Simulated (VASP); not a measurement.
# TbS (Fm-3m) in VASP: single point with LDA+U

Aim: the single point of TbS with LDA+U.

Everything below comes from runs of VASP 6.6.1. Logs are shortened: lines on timing, memory, paths and dates and some standing lists are left out, and cuts for length are marked.

### Step 1. The cell of the first run

It takes space group Fm-3m (No. 225, cubic). Conventional cell: a = 5.516 Å, b = 5.516 Å, c = 5.516 Å, α = 90.00°, β = 90.00°, γ = 90.00°. Tb (site symmetry m-3m) has 6 S at 2.76 Å within 3.6 Å. Within 3.6 Å of S (site symmetry m-3m) lie 6 Tb at 2.76 Å.

### Step 2. Single point, LDA+U, collinear spin, ferromagnetic start

INCAR

```
SYSTEM = TbS
PREC     = Accurate       ! precision mode
ENCUT    = 600            ! plane-wave cutoff, eV
EDIFF    = 1E-6           ! SCF threshold, eV
ISMEAR   = 0              ! smearing method
SIGMA    = 0.05           ! smearing width, eV
LREAL    = .False.        ! projectors in reciprocal space
LASPH    = .True.         ! aspherical terms in the spheres
NELM     = 200            ! most SCF steps
ALGO     = Normal         ! electronic algorithm
ISIF     = 2              ! what is computed and relaxed
LWAVE    = .False.        ! write WAVECAR
LCHARG   = .False.        ! write CHGCAR
ISPIN    = 2              ! spin polarisation
MAGMOM   = 6.38 -0.03     ! initial moments
LORBIT   = 11             ! projections on sites
LMAXMIX  = 6              ! l up to which the mixer works
LDAU     = .True.         ! DFT+U
LDAUTYPE = 2            
LDAUL    = 3 -1           ! shell
LDAUU    = 4 0            ! U, eV
LDAUJ    = 0 0          
LDAUPRINT= 1            
GGA      = CA             ! functional
NBANDS   = 24             ! bands
GGA_COMPAT= .False.
```

KPOINTS

```
regular mesh
0
Gamma
  6 6 6
  0 0 0
```

POSCAR

```
TbS
1.0
    0.0000000000      2.7579998500      2.7579998500
    2.7579998500      0.0000000000      2.7579998500
    2.7579998500      2.7579998500      0.0000000000
Tb S
1 1
Direct
    0.5000000000      0.5000000000      0.5000000000
    0.0000000000      0.0000000000      0.0000000000
```

Potentials or basis: VASP PAW PBE potentials, release 64 (Tb, S).

On the command line:

```
$ cat potpaw_PBE.64/Tb/POTCAR potpaw_PBE.64/S/POTCAR > POTCAR
$ mpirun -np 1 vasp_std > vasp.out
```

OUTCAR:

```text
SYSTEM = TbS
   PREC = Accurate
   ENCUT = 600
   EDIFF = 1E-6
   ISMEAR = 0
   LREAL = .False.
   LASPH = .True.
   NELM = 200
   ISIF = 2
   ISPIN = 2
   LORBIT = 11
   GGA = CA

 ion  position               nearest neighbor table
   1  0.500  0.500  0.500-   2 2.76   2 2.76   2 2.76   2 2.76   2 2.76   2 2.76
   2  0.000  0.000  0.000-   1 2.76   1 2.76   1 2.76   1 2.76   1 2.76   1 2.76

  LATTYP: Found a face centered cubic cell.
 ALAT       =     5.5159997000

  Lattice vectors:

 A1 = (   0.0000000000,   2.7579998500,   2.7579998500)
 A2 = (   2.7579998500,   0.0000000000,   2.7579998500)
 A3 = (   2.7579998500,   2.7579998500,   0.0000000000)

Analysis of symmetry for initial positions (statically):
=====================================================================
 Subroutine PRICEL returns:
 Original cell was already a primitive cell.

 Routine SETGRP: Setting up the symmetry group for a
 face centered cubic supercell.

 Subroutine GETGRP returns: Found 48 space group operations
 (whereof 48 operations were pure point group operations)
 out of a pool of 48 trial point group operations.

The static configuration has the point symmetry O_h .

Analysis of symmetry for dynamics (positions and initial velocities):
=====================================================================
 Subroutine PRICEL returns:
 Original cell was already a primitive cell.

 Routine SETGRP: Setting up the symmetry group for a
 face centered cubic supercell.

 Subroutine GETGRP returns: Found 48 space group operations
 (whereof 48 operations were pure point group operations)
 out of a pool of 48 trial point group operations.

The dynamic configuration has the point symmetry O_h .

Analysis of structural, dynamic, and magnetic symmetry:
=====================================================================
 Subroutine PRICEL returns:
 Original cell was already a primitive cell.
[... 176 lines left out ...]
  o =  0.9906  v =  0.6124  0.0000 -0.7906 -0.0000  0.0002 -0.0000  0.0002  0.0000  0.0000  0.0000  0.0000  0.0000  0.0000  0.0000      0.0000  0.0000  0.0000  0.0000  0.0000  0.0000  0.0000  0.0000  0.0000  0.0000  0.0000  0.0000  0.0000  0.0000
  o =  0.9906  v = -0.0002 -0.0000  0.0002 -0.0000  0.7906 -0.0027  0.6124  0.0000  0.0000  0.0000  0.0000  0.0000  0.0000  0.0000      0.0000  0.0000  0.0000  0.0000  0.0000  0.0000  0.0000  0.0000  0.0000  0.0000  0.0000  0.0000  0.0000  0.0000
  o =  0.9920  v =  0.0003  0.0000  0.0003 -1.0000 -0.0014  0.0000  0.0018  0.0000  0.0000  0.0000  0.0000  0.0000  0.0000  0.0000      0.0000  0.0000  0.0000  0.0000  0.0000  0.0000  0.0000  0.0000  0.0000  0.0000  0.0000  0.0000  0.0000  0.0000
  o =  0.9920  v =  0.7906 -0.0000  0.6124  0.0004 -0.0001  0.0000  0.0001  0.0000  0.0000  0.0000  0.0000  0.0000  0.0000  0.0000      0.0000  0.0000  0.0000  0.0000  0.0000  0.0000  0.0000  0.0000  0.0000  0.0000  0.0000  0.0000  0.0000  0.0000
  o =  0.9920  v = -0.0001  0.0000 -0.0001  0.0023 -0.6124 -0.0000  0.7906  0.0000  0.0000  0.0000  0.0000  0.0000  0.0000  0.0000      0.0000  0.0000  0.0000  0.0000  0.0000  0.0000  0.0000  0.0000  0.0000  0.0000  0.0000  0.0000  0.0000  0.0000

 number of electron      24.9999996 magnetization       5.9794640

 Free energy of the ion-electron system (eV)
  ---------------------------------------------------
  ext. energy  EPLUGINS =         0.00000000
  ---------------------------------------------------
  free energy    TOTEN  =       -18.10354464 eV

  energy without entropy =      -18.10124129  energy(sigma->0) =      -18.10239296

 E-fermi :   6.2154     XC(G=0): -11.2097

 val. band max:        6.2103745668   @ k =  -0.3333   0.3333   0.0000
 cond. band min:       6.2163720701   @ k =   0.1667   0.0000   0.0000
 fundamental gap:      0.0059975033
 Fermi energy:         6.2154201205

 spin component 1

 k-point     1 :       0.0000    0.0000    0.0000
  band No.  band energies     occupation
      1     -40.7331      1.00000
      2     -17.3540      1.00000
      3     -17.3540      1.00000
      4     -17.3540      1.00000
      5      -8.8039      1.00000
      6      -1.5380      1.00000
[... 421 lines left out ...]
     23      16.1248      0.00000
     24      16.6877      0.00000
 Fermi energy:         6.2154201205

 spin component 2

 k-point     1 :       0.0000    0.0000    0.0000
  band No.  band energies     occupation
      1     -38.3238      1.00000
      2     -15.5890      1.00000
      3     -15.5890      1.00000
      4     -15.5890      1.00000
      5      -8.7501      1.00000
      6       2.6994      1.00000
[... 421 lines left out ...]
     23      16.7567      0.00000
     24      17.1752      0.00000

------------------------ aborting loop because EDIFF is reached ----------------------------------------

  FORCE on cell =-STRESS in cart. coord.  units (eV):
  Direction    XX          YY          ZZ          XY          YZ          ZX
  --------------------------------------------------------------------------------------
  -------------------------------------------------------------------------------------
  Total       -0.9804035     -0.9804035     -0.9804035      0.0000000      0.0000000      0.0000000
  in kB      -37.4371453    -37.4371453    -37.4371453      0.0000000      0.0000000      0.0000000
  external PRESSURE =     -37.4371453 kB  Pullay stress =       0.0000000 kB

 VOLUME and BASIS-vectors are now :
 -----------------------------------------------------------------------------
  energy-cutoff  :      600.00
  volume of cell :       41.96
      direct lattice vectors                 reciprocal lattice vectors
     0.000000000  2.757999850  2.757999850    -0.181290800  0.181290800  0.181290800
     2.757999850  0.000000000  2.757999850     0.181290800 -0.181290800  0.181290800
     2.757999850  2.757999850  0.000000000     0.181290800  0.181290800 -0.181290800

 POSITION                                       TOTAL-FORCE (eV/Angst)
 -----------------------------------------------------------------------------------
      2.75800      2.75800      2.75800         0.000000      0.000000     -0.000000
      0.00000      0.00000      0.00000        -0.000000     -0.000000      0.000000
 -----------------------------------------------------------------------------------
    total drift:                               -0.000000     -0.000000      0.000000

  FREE ENERGIE OF THE ION-ELECTRON SYSTEM (eV)
  ---------------------------------------------------
  free  energy   TOTEN  =       -18.1035446414 eV

  energy  without entropy=      -18.1012412857  energy(sigma->0) =      -18.10239296

 total charge

# of ion       s       p       d       f       tot
--------------------------------------------------
    1        2.021   5.620   0.614   8.026  16.281
    2        1.304   2.437   0.000   0.000   3.742
--------------------------------------------------
tot          3.326   8.057   0.614   8.026  20.023

 magnetization (x)

# of ion       s       p       d       f       tot
--------------------------------------------------
    1       -0.004  -0.048   0.058   5.837   5.843
    2       -0.003  -0.016   0.000   0.000  -0.019
--------------------------------------------------
tot         -0.007  -0.063   0.058   5.837   5.824
```

OSZICAR:

```text
N       E                     dE             d eps       ncg     rms          rms(c)
DAV:   1     0.152558137830E+03    0.15256E+03   -0.95923E+03  2264   0.533E+03
DAV:   2     0.698915012062E+01   -0.14557E+03   -0.12834E+03  2200   0.505E+02
[... 20 lines left out ...]
DAV:  23    -0.181036897244E+02   -0.12665E-04   -0.45444E-05  2728   0.900E-02    0.274E+00
DAV:  24    -0.181036541106E+02    0.35614E-04   -0.30761E-05  2280   0.167E-01    0.190E+00
DAV:  25    -0.181035440856E+02    0.11002E-03   -0.26739E-04  1984   0.495E-01    0.849E-01
DAV:  26    -0.181035435709E+02    0.51467E-06   -0.22529E-04  2584   0.364E-01    0.353E-01
DAV:  27    -0.181035449234E+02   -0.13525E-05   -0.31952E-05  2392   0.376E-02    0.202E-01
DAV:  28    -0.181035446414E+02    0.28205E-06   -0.30091E-06  1768   0.490E-02
   1 F= -.18103545E+02 E0= -.18102393E+02  d E =-.230336E-02  mag=     5.9798
```

It took 69 s on 1 thread of Intel Xeon (Emerald Rapids), shared host; peak memory 0.19 GiB.

What came out:

```
Free energy                                           : -18.1035 eV
Pressure                                              : -3.7 GPa
Net moment                                            : 5.98 μB per cell
Site moments                                          : Tb +5.84; S -0.02 μB
Valence electrons inside the program's atomic spheres : Tb 16.28; S 3.74
```

Eigenvalues of the final occupation matrices:
```tsv
site	spin	trace	eigenvalues
site 1 f	1	6.94	0.99 0.99 0.99 0.99 0.99 0.99 0.99
site 1 f	2	1.10	0.01 0.01 0.01 0.03 0.03 0.03 0.98
```

Caveat: the magnetic or orbital state may not be the lowest; the cell stands under tension; the PAW data sets were made with another functional, which shifts forces and pressure a little; spin-orbit coupling is left out, which moves the levels of the heavy elements.
